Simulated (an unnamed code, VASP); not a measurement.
**TeWS (2H WSTe monolayer) in two plane-wave programs**

One calculation is typed for both programs; each brings its own data sets. How far apart do they land? The structure shown is the start of the unnamed-code relaxation below; VASP solves that cell, so the two are compared at the walk's first step.

Program: the unnamed code. Level of theory: plane waves, with VASP 6.6.1 beside it; PBE. Results are calculated unless marked as measured.

### Step 1. Set-up

The cell holds 3 atoms: 1 W, 1 S and 1 Te. Cell: a = 3.368 Å, b = 3.368 Å, c = 16.650 Å, α = 90.0°, β = 90.0°, γ = 120.0°. As first built, before any earlier steps moved the atoms or strained the cell (in the runner's words): own sheet built from covalent radii; start for a relaxation. Vacuum lies along c.

### Step 2. The unnamed code: relaxation, PBE

The unnamed code runs on its PAW soft_1 files.

The two programs are compared at the cell with which this relaxation starts, whose forces are those of its first step.

input.yaml reads:

```yaml
crystal:
  lattice:
    - [3.3676436705, 0.0, 0.0]
    - [-1.6838218352, 2.9164649695, 0.0]
    - [0.0, 0.0, 16.65]
  atoms:
    - { symbol: W, position: [0.0, 0.0, 0.5086357741] }
    - { symbol: S, position: [0.3333333333, 0.6666666667, 0.5974865974] }
    - { symbol: Te, position: [0.3333333333, 0.6666666667, 0.3938776284] }
kpoints:
  mp_grid: { grid: [8, 8, 1] }
scf:
  occupations: { method: fermi_dirac, width: 0.05 }
  max_iter: 100
  lower_state_search: "off"
hamiltonian:
  xc: pbe
  pseudopotentials: { kind: paw, paw: { folder: soft_1 } }
relax:
  adjacent_minimum: "off"
  f_tol: 0.01
  max_steps: 60
  cell: { fix: [c, alpha, beta] }
```

On the command line:

```
$ dft run input.yaml --threads 4 --pin off --max-ram 10240MiB --backend cpu --events-out ev --progress --plain --runs-dir out
```

Numbers of over 12 decimals in the logs are rounded to 6 here.

The program printed:

```text
Engine: dft, aarch64-unknown-linux-gnu
Pseudopotentials: kind: paw
Pseudopotential: W, paw, valence charge 14, recommended cutoff 420 eV (normal), soft_1/W.paw
Pseudopotential: S, paw, valence charge 6, recommended cutoff 420 eV (normal), soft_1/S.paw
Pseudopotential: Te, paw, valence charge 16, recommended cutoff 420 eV (normal), soft_1/Te.paw
Functional definition: PBE
  parameter kappa = 0.804
  parameter beta = 0.066725
  exchange = pbe_x(kappa = kappa, mu = beta*pi^2/3)
  correlation = pbe_c(beta = beta)
Crystal: 3 atoms, lattice volume = 163.530 Å³
Basis set: ecut = 420 eV, 3223 PW (Γ), exchange–correlation on 48×48×240 points (8 copies of the dense FFT grid, shifted against one another)
Bands: 22, of which v1, the nominal top of the filled ones, is band 18 counted from 1 (17 counted from 0)
Symmetry: 6 space group operations
Space group: P3m1 (ITA 156), of the structure as read, at distance tolerance 5.5e-5 Å
k-points: 10 of 64 (time reversal used)
Non-local potential: W, projectors of the file, l = 0: 3, l = 1: 2, l = 2: 2, l = 3: 1
Non-local potential: S, projectors of the file, l = 0: 2, l = 1: 2, l = 2: 1
Non-local potential: Te, projectors of the file, l = 0: 2, l = 1: 2, l = 2: 2, l = 3: 1
PAW form: soft (Blöchl's): semilocal exchange-correlation on the pseudo side does not see the compensation charge
PAW one-centre angular grid: W, 590 points (default); XC on 64 Gauss nodes
PAW one-centre angular grid: S, 110 points (default); XC on 64 Gauss nodes
PAW one-centre angular grid: Te, 590 points (default); XC on 64 Gauss nodes
Initial density: superposition of atomic densities (neutral atoms: chi_scale 0, normalization atom)
Initial wavefunctions: pseudopotential atomic-orbital guess
Functional: x = pbe(κ = 0.804, μ = 0.219515), c = pbe(β = 0.066725)
SCF iter   1: F=—  HF=-18269.643812 eV  |F-HF|=—  |Δ(HF+E_count)|=         —  Δρ=2.32e-2  dr2=2.78e0  ethr=3.10e-3  ⟨swp⟩=9.5  Hψ=1350  notcnv=0
preconditioner: auto → none  [insulator: Δε(μ)=1.459 eV  Ē_g=8.049 eV  σ=0.050 eV  W_gap=1.00  n_scr=10 (ndim 8)  ℏωp=12.3 eV  f_vac=0.573  D(μ)=0.00/eV (n_scr^D=0)  ε∞_Penn≈3.3]
SCF iter   2: F=—  HF=-18271.473273 eV  |F-HF|=—  |Δ(HF+E_count)|=    1.83e0  Δρ=3.27e-2  dr2=2.25e1  ethr=3.10e-3  ⟨swp⟩=5.0  Hψ=651  notcnv=0  recentre
preconditioner: auto → LDOS  [metal: Δε(μ)=0.060 eV  Ē_g=7.767 eV  σ=0.050 eV  W_gap=0.28  n_scr=10 (ndim 8)  ℏωp=12.3 eV  f_vac=0.581  D(μ)=2.03/eV (n_scr^D=6)  β→1.0]
SCF iter   3: F=—  HF=-18269.289067 eV  |F-HF|=—  |Δ(HF+E_count)|=    2.18e0  Δρ=1.44e-2  dr2=7.40e-1  ethr=3.10e-3  ⟨swp⟩=4.8  Hψ=557  notcnv=0
SCF iter   4: F=—  HF=-18269.163526 eV  |F-HF|=—  |Δ(HF+E_count)|=   1.26e-1  Δρ=2.76e-3  dr2=3.59e-2  ethr=2.05e-3  ⟨swp⟩=2.9  Hψ=380  notcnv=0
SCF iter   5: F=—  HF=-18269.165344 eV  |F-HF|=—  |Δ(HF+E_count)|=   1.82e-3  Δρ=3.13e-3  dr2=6.35e-2  ethr=9.97e-5  ⟨swp⟩=3.5  Hψ=458  notcnv=0
SCF iter   6: F=—  HF=-18269.157324 eV  |F-HF|=—  |Δ(HF+E_count)|=   8.02e-3  Δρ=1.14e-3  dr2=7.75e-3  ethr=9.97e-5  ⟨swp⟩=2.9  Hψ=350  notcnv=0
SCF iter   7: F=—  HF=-18269.156323 eV  |F-HF|=—  |Δ(HF+E_count)|=   1.00e-3  Δρ=2.92e-4  dr2=2.40e-4  ethr=2.15e-5  ⟨swp⟩=1.6  Hψ=278  notcnv=0
SCF iter   8: F=—  HF=-18269.156359 eV  |F-HF|=—  |Δ(HF+E_count)|=   3.53e-5  Δρ=7.17e-5  dr2=5.59e-6  ethr=6.68e-7  ⟨swp⟩=2.3  Hψ=334  notcnv=0
SCF iter   9: F=—  HF=-18269.156307 eV  |F-HF|=—  |Δ(HF+E_count)|=   5.19e-5  Δρ=2.38e-5  dr2=9.11e-7  ethr=1.55e-8  ⟨swp⟩=2.7  Hψ=439  notcnv=0
SCF iter  10: F=—  HF=-18269.156307 eV  |F-HF|=—  |Δ(HF+E_count)|=   6.04e-7  Δρ=6.91e-6  dr2=2.28e-7  ethr=2.53e-9  ⟨swp⟩=2.4  Hψ=350  notcnv=0
SCF iter  11: F=-18269.156307 eV  HF=-18269.156307 eV  |F-HF|=7.21e-8  |Δ(HF+E_count)|=   4.46e-8  Δρ=2.71e-6  dr2=7.72e-8  ethr=2.78e-10  ⟨swp⟩=5.4  Hψ=795  notcnv=0
SCF 1 converged in 11 iterations: F = -18269.156307 eV  dr2 = 7.72e-8
  greatest PAW one-centre occupation: 0.999 electrons in one spin orbital (limit 2), on the W atom at site 0 (counted from 0), in its partial waves of l = 0
relax step   1: F+E_penalty+E_count = -18269.15630736 eV  Δ(F+E_penalty+E_count) = +0.000e0 eV  max|allowed force component| = 1.250e-2 eV/Å  Δτ_max = 0.0000 Å  P = +0.008 GPa  Ω = 163.530 Å³  fix = [c, alpha, beta]  reactions: c +0.029 GPa  (11 SCF iters, dr2 threshold 1.00e-7 eV, accepted)
[...]
relax step   2: F+E_penalty+E_count = -18269.15628213 eV  Δ(F+E_penalty+E_count) = +2.523e-5 eV  max|allowed force component| = 3.384e-2 eV/Å  Δτ_max = 0.0033 Å  P = -0.038 GPa  Ω = 163.372 Å³  energy of the carried Pulay correction = +1.651e-5 eV  fix = [c, alpha, beta]  (7 SCF iters, dr2 threshold 9.77e-9 eV, rejected (line search))
[...]
relax step   3: F+E_penalty+E_count = -18269.15632617 eV  Δ(F+E_penalty+E_count) = -1.880e-5 eV  max|allowed force component| = 8.596e-4 eV/Å  Δτ_max = 0.0010 Å  P = -0.003 GPa  Ω = 163.461 Å³  energy of the carried Pulay correction = +7.134e-6 eV  fix = [c, alpha, beta]  reactions: c -0.007 GPa  (10 SCF iters, accepted)
[...]
relax step   4: F+E_penalty+E_count = -18269.15632298 eV  Δ(F+E_penalty+E_count) = +3.187e-6 eV  max|allowed force component| = 8.630e-4 eV/Å  Δτ_max = 0.0000 Å  P = -0.003 GPa  Ω = 163.461 Å³  fix = [c, alpha, beta]  reactions: c -0.007 GPa  stress off target by 3.63e-4 GPa on what of the cell is left free  SCF on the basis re-selected at this cell (its energy is not comparable with the rows above)  (8 SCF iters)
basis re-selected at this cell: Δ(F+E_penalty+E_count) = +3.187e-6 eV, ΔP = -0.000 GPa vs the last step (what re-selecting the basis moved, of the pressure what is left beyond the Pulay correction that the steps carried, after the strain that the cell walked since its last selection, with what the two solves' SCF thresholds leave and, on support functions, any second-order correction that the steps lacked; it is no m [...]
SCF converged after 8 iterations
Free energy (F): -18269.156323 eV
Harris-Foulkes:  -18269.156323 eV  (|F-HF|=7.28e-12)
Internal energy: -18269.156323 eV  (E = F + TS)
E sigma→0 (E₀):  -18269.156323 eV
Entropy (-TS):   -0.000000 eV (-0.000 meV/atom)
Fermi energy:    2.386527 eV
--- Per-component energies (eV) ---
  E_band       = -775.424953
  E_kinetic    = 699.615988
  E_local      = -19178.284736  (includes V_loc(G=0)·N_el)
  E_nonlocal   = 75.939459
  E_hartree    = 9305.879064
  E_xc         = -478.522380
  E_vxc        = -415.385591  (∫ρ·V_xc dr)
  E_paw        = -13858.277331  (= ΣΔE_a)
  E_vpaw       = -569.068335  (= ΣTr[D̂ρ^β])
  E_aug_tail   = 0.000238  (compensation charges beyond the density's cutoff)
  E_ewald      = 5164.493376
  E_smearing   = -0.000000  (= −TS)
  E_closure    = 0.000000  (closes the sum)
  Σ components = -18269.156323   (vs F -18269.156323, Δ=0.00e0)
--- Forces (eV/Å), atoms counted from 1 ---
  atom   1  W      0.00000000     0.00000000    -0.00086323
  atom   2  S      0.00000000     0.00000000     0.00055146
  atom   3  Te    -0.00000000    -0.00000000     0.00031106
  max |Σ_I F_I| component: 7.05e-7 eV/Å
--- Stress (GPa, compression-positive) ---
       -0.000363      -0.000000      -0.000000
       -0.000000      -0.000363      -0.000000
       -0.000000      -0.000000      -0.007138
  P = ⅓ Tr σ = -0.0026 GPa (-0.026 kbar)
--- Relaxed structure (3 steps of the walk, 2 accepted, 1 SCFs on fresh bases) ---
  F+E_penalty+E_count = -18269.15632298 eV   max|allowed force component| = 8.630e-4 eV/Å   (the final SCF, on the basis selected at the relaxed cell)
  cell:  # Å, volume = 163.4615 Å³
    - [3.366939, -2.8861400859798397e-11, 0]
    - [-1.683470, 2.915855, 0]
    - [0, 0, 16.65]
  atoms:
    - { symbol: W, position: [0, -3.7003978876985216e-17, 0.508645] }
    - { symbol: S, position: [0.333333, 0.666667, 0.597540] }
    - { symbol: Te, position: [0.333333, 0.666667, 0.393815] }
```

Run time: 4.3 s. Hardware: 4 threads of Arm Neoverse V1, shared host; peak memory 0.42 GiB.

### Step 3. VASP: single point, PBE, start cell

The same cell, functional, mesh and smearing now go to VASP, with its own data sets.

Lines of VASP's logs that name or quote its potential files are left out.

INCAR reads:

```
SYSTEM = TeWS
PREC = Accurate
ENCUT = 520
EDIFF = 1E-06
NELM = 120
ISMEAR = -1
SIGMA = 0.05
LREAL = .FALSE.
ALGO = Normal
GGA = PE
NBANDS = 15
LASPH = .TRUE.
LORBIT = 11
LWAVE = .FALSE.
LCHARG = .FALSE.
ISIF = 2
GGA_COMPAT = .FALSE.
EFERMI = MIDGAP
```

POSCAR reads:

```
TeWS
1.0
    3.3676440000      0.0000000000      0.0000000000
   -1.6838220000      2.9164650000      0.0000000000
    0.0000000000      0.0000000000     16.6500000000
W S Te
1 1 1
Direct
    0.0000000000      0.0000000000      0.5086357958
    0.3333333333      0.6666666667      0.5974866066
    0.3333333333      0.6666666667      0.3938776577
```

KPOINTS reads:

```
Automatic mesh
0
Gamma
8 8 1
0 0 0
```

The projector-augmented-wave data sets are W, S and Te (PBE family, release 64).

On the command line:

```
$ mpirun -np 1 vasp_std
```

The program printed:

```text
[banner, memory and clock lines left out]
running    1 mpi-ranks, on    1 nodes
 distrk:  each k-point on    1 cores,    1 groups
 distr:  one band on    1 cores,    1 groups

 POSCAR found type information on POSCAR W S Te
 POSCAR found :  3 types and       3 ions
 LDA part: xc-table for (Slater+PW92), standard interpolation
 POSCAR, INCAR and KPOINTS ok, starting setup
 FFT: planning ... GRIDC
 FFT: planning ... GRID_SOFT
 FFT: planning ... GRID
 WAVECAR not read
 entering main loop
       N       E                     dE             d eps       ncg     rms          rms(c)
DAV:   1     0.114538828717E+03    0.11454E+03   -0.65258E+03   300   0.923E+02
DAV:   2    -0.106036427955E+02   -0.12514E+03   -0.11680E+03   476   0.172E+02
DAV:   3    -0.222929787797E+02   -0.11689E+02   -0.11558E+02   398   0.609E+01
DAV:   4    -0.225637284500E+02   -0.27075E+00   -0.27007E+00   409   0.111E+01
DAV:   5    -0.225702979636E+02   -0.65695E-02   -0.65692E-02   453   0.165E+00    0.223E+01
DAV:   6    -0.215722887600E+02    0.99801E+00   -0.27768E+00   455   0.119E+01    0.999E+00
DAV:   7    -0.214660154959E+02    0.10627E+00   -0.12256E+00   398   0.779E+00    0.496E+00
DAV:   8    -0.213814325981E+02    0.84583E-01   -0.20858E-01   356   0.386E+00    0.958E-01
DAV:   9    -0.213811826171E+02    0.24998E-03   -0.30016E-02   405   0.110E+00    0.469E-01
DAV:  10    -0.213797116280E+02    0.14710E-02   -0.44534E-03   426   0.445E-01    0.220E-01
DAV:  11    -0.213792460606E+02    0.46557E-03   -0.12781E-03   405   0.261E-01    0.883E-02
DAV:  12    -0.213790394786E+02    0.20658E-03   -0.37593E-04   433   0.129E-01    0.613E-02
DAV:  13    -0.213790143006E+02    0.25178E-04   -0.57930E-05   384   0.592E-02    0.282E-02
DAV:  14    -0.213789487483E+02    0.65552E-04   -0.12358E-04   384   0.524E-02    0.402E-02
DAV:  15    -0.213789638347E+02   -0.15086E-04   -0.50132E-06   391   0.153E-02    0.224E-02
DAV:  16    -0.213790299286E+02   -0.66094E-04   -0.96412E-06   370   0.177E-02    0.136E-02
DAV:  17    -0.213790733642E+02   -0.43436E-04   -0.12321E-05   363   0.139E-02    0.111E-02
DAV:  18    -0.213791043149E+02   -0.30951E-04   -0.51237E-07   326   0.419E-03    0.418E-03
DAV:  19    -0.213791446326E+02   -0.40318E-04   -0.28186E-06   383   0.683E-03    0.843E-03
DAV:  20    -0.213791510900E+02   -0.64573E-05   -0.44976E-07   325   0.403E-03    0.301E-03
DAV:  21    -0.213791552887E+02   -0.41987E-05   -0.22418E-07   290   0.240E-03    0.409E-03
DAV:  22    -0.213791589436E+02   -0.36549E-05   -0.15195E-07   290   0.204E-03    0.896E-04
DAV:  23    -0.213791607032E+02   -0.17596E-05   -0.89928E-08   290   0.115E-03    0.402E-04
DAV:  24    -0.213791615865E+02   -0.88335E-06   -0.49523E-08   290   0.716E-04
   1 F= -.21379162E+02 E0= -.21379161E+02  d E =-.298543E-06
```

From OUTCAR (step 3):

```text
ion  position               nearest neighbor table
   1  0.000  0.000  0.509-   2 2.44   2 2.44   2 2.44   3 2.73   3 2.73   3 2.73
   2  0.333  0.667  0.597-   1 2.44   1 2.44   1 2.44
   3  0.333  0.667  0.394-   1 2.73   1 2.73   1 2.73

  LATTYP: Found a hexagonal cell.
 ALAT       =     3.3676440000
 C/A-ratio  =     4.9441092942

 Subroutine GETGRP returns: Found  6 space group operations
 (whereof  6 operations were pure point group operations)

The static configuration has the point symmetry C_3v.

 Found     10 irreducible k-points:

   k-points           NKPTS =     10   k-points in BZ     NKDIM =     10   number of bands    NBANDS=     15

   dimension x,y,z NGX =    28 NGY =   28 NGZ =  126
   dimension x,y,z NGXF=    56 NGYF=   56 NGZF=  252

   ENCUT  =  520.0 eV  38.22 Ry    6.18 a.u.   6.26  6.26 30.96*2*pi/ulx,y,z

   NELECT =      18.0000    total number of electrons

 k-points in reciprocal lattice and weights: Automatic mesh
   0.00000000  0.00000000  0.00000000       0.016
   0.12500000  0.00000000  0.00000000       0.094
   0.25000000  0.00000000  0.00000000       0.094
   0.37500000  0.00000000  0.00000000       0.094
   0.50000000  0.00000000  0.00000000       0.047
   0.12500000  0.12500000  0.00000000       0.094
   0.25000000  0.12500000  0.00000000       0.188
   0.37500000  0.12500000  0.00000000       0.188
   0.25000000  0.25000000  0.00000000       0.094
   0.37500000  0.25000000  0.00000000       0.094

 average (electrostatic) potential at core
       1 -46.2660       2 -91.9738       3 -94.8949

 E-fermi :   0.2238

 k-point     1 :       0.0000    0.0000    0.0000
  band No.  band energies     occupation
    ...
      5      -3.3258      2.00000
      6      -3.0715      2.00000
      7      -1.3716      2.00000
      8      -1.3716      2.00000
      9      -0.3899      1.99999
     10       2.2235      0.00000
     11       2.2235      0.00000
     12       3.2066      0.00000
     13       3.2066      0.00000
     14       3.3836      0.00000
    ...

 k-point     2 :       0.1250    0.0000    0.0000
  band No.  band energies     occupation
    ...
      5      -3.2458      2.00000
      6      -2.9598      2.00000
      7      -1.7778      2.00000
      8      -1.5567      2.00000
      9      -0.5305      2.00000
     10       1.9527      0.00000
     11       2.2173      0.00000
     12       2.2969      0.00000
     13       3.0607      0.00000
     14       3.7758      0.00000
    ...

 k-point     3 :       0.2500    0.0000    0.0000
  band No.  band energies     occupation
    ...
      5      -3.7374      2.00000
      6      -3.2668      2.00000
      7      -2.3750      2.00000
      8      -1.6130      2.00000
      9      -1.1473      2.00000
     10       1.1424      0.00000
     11       1.8871      0.00000
     12       2.4627      0.00000
     13       3.3654      0.00000
     14       4.5191      0.00000
    ...

  Total       -0.2445455     -0.2445455     -0.2337428     -0.0000000      0.0000000      0.0000000
  in kB       -2.3959242     -2.3959238     -2.2900852     -0.0000000      0.0000000      0.0000000
  external PRESSURE =      -2.3606444 kB  Pullay stress =       0.0000000 kB

  energy-cutoff  :      520.00
  volume of cell :      163.53
      direct lattice vectors                 reciprocal lattice vectors
     3.367644000  0.000000000  0.000000000     0.296943501  0.171440425  0.000000000
    -1.683822000  2.916465000  0.000000000     0.000000000  0.342880851  0.000000000
     0.000000000  0.000000000 16.650000000     0.000000000  0.000000000  0.060060060

 POSITION                                       TOTAL-FORCE (eV/Angst)
 -----------------------------------------------------------------------------------
      0.00000      0.00000      8.46879        -0.000000     -0.000000     -0.006531
     -0.00000      1.94431      9.94815         0.000000      0.000000     -0.057257
     -0.00000      1.94431      6.55806        -0.000000      0.000000      0.063788
 -----------------------------------------------------------------------------------
    total drift:                                0.000000      0.000000     -0.000410

  FREE ENERGIE OF THE ION-ELECTRON SYSTEM (eV)
  ---------------------------------------------------
  free  energy   TOTEN  =       -21.3791615865 eV

  energy  without entropy=      -21.3791612880  energy(sigma->0) =      -21.37916144

 total charge
# of ion       s       p       d       tot
------------------------------------------
    1        0.524   0.585   4.142   5.251
    2        1.352   2.339   0.000   3.691
    3        1.385   2.005   0.072   3.463
--------------------------------------------------
tot          3.261   4.929   4.214  12.405

[... 3 further parts left out ...]
```

This run has no spin polarisation, so a moment on W, if there is one, isn't seen. The data set W keeps the semicore shell frozen, which is cheaper and a little less accurate.

### Step 4. Side by side

Known differences besides the potentials themselves: the data sets hold 36 valence electrons in the unnamed code (on its PAW soft_1 files) and 18 in VASP; the cutoff is 420 eV in the unnamed code and 520 eV in VASP. Total energies have different zeros and are not compared.

Forces (eV/Å; atoms numbered as in POSCAR):

```csv
atom,"unnamed code x, y, z","VASP x, y, z"
W1,"0.000, 0.000, 0.003","0.000, 0.000, -0.007"
S2,"0.000, 0.000, 0.009","0.000, 0.000, -0.057"
Te3,"0.000, 0.000, -0.013","0.000, 0.000, 0.064"
```

The forces differ by 34 meV/Å r.m.s., where the r.m.s. force is 0.005 eV/Å in the unnamed code and 0.029 eV/Å in VASP: the atoms lie near their places of rest in the unnamed code, so a percentage would say little (all taken over all components). Where the cell holds vacuum, a pressure given here is an average over it and none of the material.

### Step 5. Further runs

Further runs change the set-up of one program: the unnamed code's method, potentials or start, or VASP's data sets, cutoff or form of LDA. The table gives that difference for each run.

```
                                      run  r.m.s. force difference (meV/Å)
                                 as above                               34
VASP with the data sets W, S and Te_sv_GW                               31
```

### Step 6. Summary of results

```yaml
r_m_s_force_difference_single_point_pbe_start_cell: 34 meV/Å
```

The r.m.s. force difference is 34 meV/Å (single point, PBE, start cell), beyond the 12 meV/Å picked in this series as the mark of a large difference. The data sets hold unlike numbers of valence electrons (36 in the unnamed code and 18 in VASP), so part of the differences may come from the potentials. For single point, PBE, start cell, no further run moves any of the tabulated differences by more than a quarter of its size. Such differences can come from data sets, numerical settings and the points named under the comparisons, not from the functional's error against experiment.

[Lines on the potential files, build, host, timing and source positions are cut from VASP's logs without a mark.]

[Logs are printed without paths, hosts, clocks, repeated set-up lines and the standing remarks that a program may print on its own settings, such as how far it seeks lower states.]

[Hosts, paths, dates, database ids (printed as entryN), source tags and the programs' standing remarks are cut or masked in the printed files.]

[VASP runs that did not converge can be left out without a line of their own.]
